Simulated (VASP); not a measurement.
Output of a VASP run:

OSZICAR:
```
       N       E                     dE             d eps       ncg     rms          rms(c)
DAV:   1     0.182606546709E+03    0.18261E+03   -0.10360E+04  6496   0.126E+03
DAV:   2    -0.592544654986E+01   -0.18853E+03   -0.18618E+03  7312   0.346E+02
DAV:   3    -0.233657961381E+02   -0.17440E+02   -0.16984E+02  9856   0.995E+01
DAV:   4    -0.237971997629E+02   -0.43140E+00   -0.43124E+00  8608   0.160E+01
DAV:   5    -0.238141215750E+02   -0.16922E-01   -0.16921E-01 10392   0.269E+00    0.147E+01
DAV:   6    -0.209800275973E+02    0.28341E+01   -0.42702E+01  8936   0.526E+01    0.115E+01
DAV:   7    -0.202034165261E+02    0.77661E+00   -0.22424E+01  9232   0.335E+01    0.588E+00
DAV:   8    -0.199805187539E+02    0.22290E+00   -0.46279E+00  8216   0.167E+01    0.314E+00
DAV:   9    -0.198958572220E+02    0.84662E-01   -0.66815E-01  8376   0.647E+00    0.576E-01
DAV:  10    -0.198968156286E+02   -0.95841E-03   -0.18251E-02  7376   0.117E+00    0.367E-01
DAV:  11    -0.198998829897E+02   -0.30674E-02   -0.22742E-02 10080   0.101E+00    0.411E-01
DAV:  12    -0.198969835445E+02    0.28994E-02   -0.21288E-02  9728   0.100E+00    0.663E-02
DAV:  13    -0.198970424136E+02   -0.58869E-04   -0.53111E-04  7608   0.179E-01    0.387E-02
DAV:  14    -0.198970273218E+02    0.15092E-04   -0.65659E-05  9040   0.676E-02    0.155E-02
DAV:  15    -0.198970240188E+02    0.33030E-05   -0.21547E-05  9600   0.276E-02    0.536E-03
DAV:  16    -0.198970238363E+02    0.18253E-06   -0.98586E-07  4928   0.689E-03
   1 F= -.19897024E+02 E0= -.19896972E+02  d E =-.156124E-03
```

OUTCAR:
```
------------------------ aborting loop because EDIFF is reached ----------------------------------------
  FORCE on cell =-STRESS in cart. coord.  units (eV):
  Direction    XX          YY          ZZ          XY          YZ          ZX
  --------------------------------------------------------------------------------------
  Total       -0.7259371      0.0239218      0.9660541      0.0552924     -0.1330968      0.2148355
  in kB      -20.2694167      0.6679368     26.9739000      1.5438587     -3.7162923      5.9985777
  external PRESSURE =       2.4574734 kB  Pullay stress =       0.0000000 kB
  volume of cell :       57.38
      direct lattice vectors                 reciprocal lattice vectors
     1.741248000 -2.962381000  0.000000000     0.287150366 -0.168783151  0.000000000
     1.741248000  2.962381000  0.000000000     0.287150366  0.168783151  0.000000000
     0.000000000  0.000000000  5.562074000     0.000000000  0.000000000  0.179789050
  FREE ENERGIE OF THE ION-ELECTRON SYSTEM (eV)
  ---------------------------------------------------
  free  energy   TOTEN  =       -19.8970238363 eV

  energy  without entropy=      -19.8968677121  energy(sigma->0) =      -19.89697179
```
(Selected blocks of OUTCAR.)

File POSCAR:
```
TiS2
1
    1.7412480000    -2.9623810000     0.0000000000
    1.7412480000     2.9623810000     0.0000000000
    0.0000000000     0.0000000000     5.5620740000
Ti S
1 2
Direct
  0.0000000000   0.0000000000   0.0000000000
  0.3333330000   0.6666670000   0.2500000000
  0.6738350000   0.3405010000   0.7500000000
```

Question: Write an INCAR and KPOINTS that could have produced this output.

Answer: Several could match; the one computed here: the input of the run itself, PBE GGA, plane waves, VASP's PBE PAW potentials (set 64).

File KPOINTS:
```
Regular mesh
0
gamma
 9 9 5
0 0 0
```

### INCAR
```
EDIFF = 1E-6   ! SCF stop (eV)
LWAVE = F
PREC = Accurate
ENCUT = 400
LMAXMIX = 4
LCHARG = F
LASPH = T   ! aspherical one-centre terms
SIGMA = 0.1   ! width (eV)
ISIF = 2
ISMEAR = 1   ! Methfessel-Paxton
ALGO = Normal   ! blocked Davidson
SYSTEM = TiS2
GGA = PE   ! PBE
NELM = 100
LREAL = F   ! projection in real space or not
```

POTCAR, in this order: Ti_sv S (PBE.64 set). Program: vasp_std.

The compound is TiS2 in the 1T layered structure. The cell was not relaxed at this level, atoms are displaced from their ideal sites.
